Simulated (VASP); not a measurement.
Set up this calculation in VASP 6.6.1, as the native input.

- Task: single point
- Functional: PBE
- Dispersion: D3(BJ)
- Potentials or basis: VASP PAW PBE potentials, release 64 (Ca_sv, Cl, Br)
- Cutoff: 520 eV
- k mesh: 6 × 6 × 1
- Occupations: gaussian, width 0.02 eV
- Spin: no spin polarisation
- Dipole correction: yes
- Further INCAR settings: ALGO = Fast; EDIFF = 1e-06; NBANDS = 19

The structure of CaBrCl lies in POSCAR:

```
CaBrCl
1.0
    4.1385549501      0.0000000000      0.0000000000
   -2.0692774750      3.5840937217      0.0000000000
    0.0000000000      0.0000000000     32.0000000000
Ca Cl Br
1 1 1
Direct
    0.0000000000      0.0000000000      0.5025777488
    0.3333333333      0.6666666667      0.5456114412
    0.6666666667      0.3333333333      0.4518108100
```

The cell was built by a generator and needn't be a form met in nature.

One way to write it, as run:

INCAR

```
ALGO = Fast ; DIPOL = 0.5 0.5 0.500
EDIFF = 1E-6 ; ENCUT = 520
GGA = PE ; IDIPOL = 3
ISIF = 2 ; ISMEAR = 0
IVDW = 12 ; LASPH = T
LCHARG = T ; LDIPOL = T
LELF = T ; LREAL = F
LVACPOTAV = T ; LVHAR = T
LWAVE = F ; NBANDS = 19
NELM = 100 ; PREC = Accurate
SIGMA = 0.02
```

KPOINTS

```
k-points
0
Gamma
  6 6 1
```

Potentials or basis: VASP PAW PBE potentials, release 64 (Ca_sv, Cl, Br).

Command:

```bash
$ cat potpaw_PBE.64/Ca_sv/POTCAR potpaw_PBE.64/Cl/POTCAR potpaw_PBE.64/Br/POTCAR > POTCAR
$ mpirun -np 1 vasp_std > vasp.out
```

It gave:

```yaml
Largest_force: 0.018 eV/Å
Band_gap_on_the_k_mesh: 5.13 eV, indirect (least direct gap 5.51 eV)
Dispersion_energy_per_atom: -0.162 eV
Ionisation_potential_of_the_upper_face: 7.49 eV
```

It took 6.5 min on 1 thread of AMD EPYC 7R43 64-Core Processor (Zen 3) (shared host), peak memory 0.55 GiB.
